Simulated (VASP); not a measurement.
Consider the following.

Space group P6₃/mmc (No. 194); a = 2.719 Å, b = 2.719 Å, c = 4.286 Å, α = 90.00°, β = 90.00°, γ = 120.00°

```
atom  site  symmetry       x       y       z
----  ----  --------  ------  ------  ------
Ru      2c      -6m2  0.3333  0.6667  0.2500
```

Calculation: PBE GGA, VASP's PBE PAW potentials (set 64) (plane waves; VASP 6.6.1). Numerical set-up: 480 eV cut-off, 14×14×8 Γ-centred mesh, first-order Methfessel-Paxton smearing of 0.10 eV, potentials Ru_pv.

Each relaxation starts from this cell, which is itself under about 1.0 GPa in this calculation, so the volume changes are not counted from zero pressure; other phases were not tried.

Task: The cell is relaxed at 5 GPa. What happens?

Result: The volume per atom goes from 13.72 to 13.55 Å³ (-1.2 %), and the cell becomes a = 2.7072 Å, b = 2.7072 Å, c = 4.2709 Å, α = 90.00°, β = 90.00°, γ = 120.00°, space group P6_3/mmc.

Task: The cell is relaxed at 30 GPa. What happens?

Result: The volume per atom goes from 13.72 to 12.72 Å³ (-7.3 %), and the cell becomes a = b = 2.648 Å, c = 4.188 Å, α = β = 90.00°, γ = 120.00°, space group P6_3/mmc.

Failed runs are left out, and for metals the shear rows, which the mesh's noise covers.

The compound is Ru in the hcp structure.
